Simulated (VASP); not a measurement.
Given:

```yaml
crystal:
  lattice:
    - [-2.76118, 2.76118, 4.27389]
    - [2.76118, -2.76118, 4.27389]
    - [2.76118, 2.76118, -4.27389]
  atoms:
    - { symbol: Si, position: [0.75000, 0.25000, 0.50000] }
    - { symbol: Si, position: [0.00000, 0.00000, 0.00000] }
    - { symbol: S, position: [0.09908, 0.12500, 0.47408] }
    - { symbol: S, position: [0.87500, 0.34908, 0.97408] }
    - { symbol: S, position: [0.65092, 0.62500, 0.52592] }
    - { symbol: S, position: [0.37500, 0.90092, 0.02592] }
```

All values below come from PBEsol GGA, VASP's PBE PAW potentials (set 64) (plane waves; VASP 6.6.1). Settings: 400 eV cut-off, 7×7×7 Γ-centred mesh, Gaussian smearing of 0.010 eV, potentials Si S.

Problem. Give the direction-averaged independent-particle dielectric function (no local fields, no excitons; a broadening of 0.1 eV leaves a tail below the gap, and fine structure carries the noise of the k-mesh).

Solution. 
| ħω (eV) | ε₁ | ε₂ |
|---|---|---|
| 0.00 | 6.36 | 0.00 |
| 0.30 | 6.37 | 0.01 |
| 0.70 | 6.43 | 0.02 |
| 1.00 | 6.52 | 0.03 |
| 1.40 | 6.69 | 0.05 |
| 1.70 | 6.86 | 0.07 |
| 2.10 | 7.18 | 0.10 |
| 2.40 | 7.52 | 0.13 |
| 2.80 | 8.16 | 0.20 |
| 3.10 | 8.89 | 0.31 |
| 3.50 | 10.49 | 0.91 |
| 3.90 | 12.45 | 3.98 |
| 4.20 | 11.12 | 5.86 |
| 4.60 | 10.48 | 8.67 |
| 4.90 | 7.87 | 9.85 |
| 5.30 | 7.50 | 9.52 |
| 5.60 | 5.22 | 10.84 |
| 6.00 | 1.76 | 10.10 |
| 6.30 | 2.10 | 9.71 |
| 6.70 | 0.35 | 8.07 |
| 7.00 | 0.15 | 7.43 |
| 7.40 | -0.15 | 6.94 |
| 7.80 | -0.31 | 6.61 |
| 8.10 | -0.59 | 6.30 |
| 8.50 | -1.80 | 6.01 |
| 8.80 | -1.44 | 5.60 |
| 9.20 | -2.20 | 4.71 |
| 9.50 | -2.14 | 3.95 |
| 9.90 | -1.75 | 3.61 |
| 10.20 | -1.95 | 3.61 |
| 10.60 | -2.22 | 2.72 |
| 11.00 | -1.80 | 2.46 |
ε₂ peaks at 5.8 eV (height 11.1); ε₁(0) averages 6.36, so the electronic refractive index below the gap tends to √6.36 = 2.52.

The structure comes from a computed database's SiS2 entry (I-42d); how it stands against other phases isn't given here. It was relaxed first.
